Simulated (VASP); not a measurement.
Here is the system:

```yaml
crystal:
  lattice:
    - [0.00000, 2.29784, 2.29784]
    - [2.29784, 0.00000, 2.29784]
    - [2.29784, 2.29784, 0.00000]
  atoms:
    - { symbol: Zr, position: [0.00000, 0.00000, 0.00000] }
    - { symbol: N, position: [0.50000, 0.50000, 0.50000] }
```

All values below come from PBE GGA, VASP's PBE PAW potentials (set 64) (plane waves; VASP). Run with 600 eV cut-off, 12×12×12 Γ-centred mesh, first-order Methfessel-Paxton smearing of 0.10 eV, potentials Zr_sv N.

Each row applies one change to this cell, which was relaxed at other settings and keeps the small stress of the first row; at a fixed cut-off the stress holds a Pulay part, so it need not integrate to ΔE exactly. Stress is in GPa, positive when the cell is compressed.

| change | ΔE (meV/atom) | σxx | σyy | σzz | largest shear component, with its sign (GPa) |
|---|---|---|---|---|---|
| none | 0.0 | -0.09 | -0.09 | -0.09 | 0.00 |
| uniaxial strain of +0.5 % along x | 0.5 | -2.86 | -0.53 | -0.53 | 0.00 |
| biaxial strain of -4.0 % in the xz plane | ? | ? | ? | ? | ? |
| isotropic strain of +1.0 % | 7.9 | -7.08 | -7.08 | -7.08 | 0.00 |
| uniaxial strain of +4.0 % along z | ? | ? | ? | ? | ? |
| uniaxial strain of -2.0 % along x | 9.6 | 12.67 | 1.79 | 1.79 | 0.00 |

Task: Complete the blanks.

Result: 
- biaxial strain of -4.0 % in the xz plane, ΔE (meV/atom): 93.0
- biaxial strain of -4.0 % in the xz plane, σxx: 33.60
- biaxial strain of -4.0 % in the xz plane, σyy: 8.85
- biaxial strain of -4.0 % in the xz plane, σzz: 33.60
- biaxial strain of -4.0 % in the xz plane, largest shear component, with its sign (GPa): 0.00
- uniaxial strain of +4.0 % along z, ΔE (meV/atom): 28.6
- uniaxial strain of +4.0 % along z, σxx: -3.86
- uniaxial strain of +4.0 % along z, σyy: -3.86
- uniaxial strain of +4.0 % along z, σzz: -17.13
- uniaxial strain of +4.0 % along z, largest shear component, with its sign (GPa): 0.00

Failed runs are left out, and for metals the shear rows, which the mesh's noise covers.

The compound is ZrN in the rock salt structure. The electron count is odd and the run is not spin-polarised, which forces a metal.
